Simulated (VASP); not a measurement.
VASP runs on ZrO$_{2}$ (fluorite) share one base input (PBE GGA, plane waves, VASP's PBE PAW potentials (set 64)) and change the settings named in each case.

**POSCAR**
```
ZrO2
2.5450
  0.0000000000   1.0000000000   1.0000000000
  1.0000000000   0.0000000000   1.0000000000
  1.0000000000   1.0000000000   0.0000000000
Zr O
1 2
Cartesian
  0.0000000000   0.0000000000   0.0000000000
  0.5000000000   0.5000000000   0.5000000000
  1.5000000000   1.5000000000   1.5000000000
```

INCAR:
```
# general
SYSTEM   =  ZrO2
PREC     =  Accurate
ENCUT    =  700
LREAL    =  .FALSE.
LASPH    =  .TRUE.

# electronic loop
EDIFF    =  1E-7   # SCF stop (eV)
NELM     =  100   # most electronic steps
ALGO     =  Normal   # blocked Davidson
LMAXMIX  =  4   # l cut-off of mixed one-centre charges

# smearing
ISMEAR   =  0   # Gaussian
SIGMA    =  0.05

# functional
GGA      =  PE   # PBE

# ions
ISIF     =  2   # forces and stress, cell fixed

# output
LWAVE    =  .FALSE.
LCHARG   =  .FALSE.
```

KPOINTS:
```
Automatic mesh
0
Gamma
6 6 6
0 0 0
```

POTCAR, in this order: Zr_sv O (PBE.64 set). Program: vasp_std.

```
change                                       electronic steps
-------------------------------------------  ----------------
base run                                                   16
LOPTICS = .TRUE., NBANDS = 13, NEDOS = 601                 15
LOPTICS = .TRUE., NBANDS = 14, NEDOS = 601                 15
LOPTICS = .TRUE., NBANDS = 16, NEDOS = 601                 16
LOPTICS = .TRUE., NBANDS = 20, NEDOS = 601                 16
LOPTICS = .TRUE., NBANDS = 28, NEDOS = 601                 16
LOPTICS = .TRUE., NBANDS = 44, NEDOS = 601                 16
LOPTICS = .TRUE., NBANDS = 76, NEDOS = 601                 16
LOPTICS = .TRUE., NBANDS = 140, NEDOS = 601                15
```

The compound is ZrO2 in the fluorite structure, the high-temperature cubic form, which is unstable at 0 K; the monoclinic form is the stable one. The cell was not relaxed at this level.
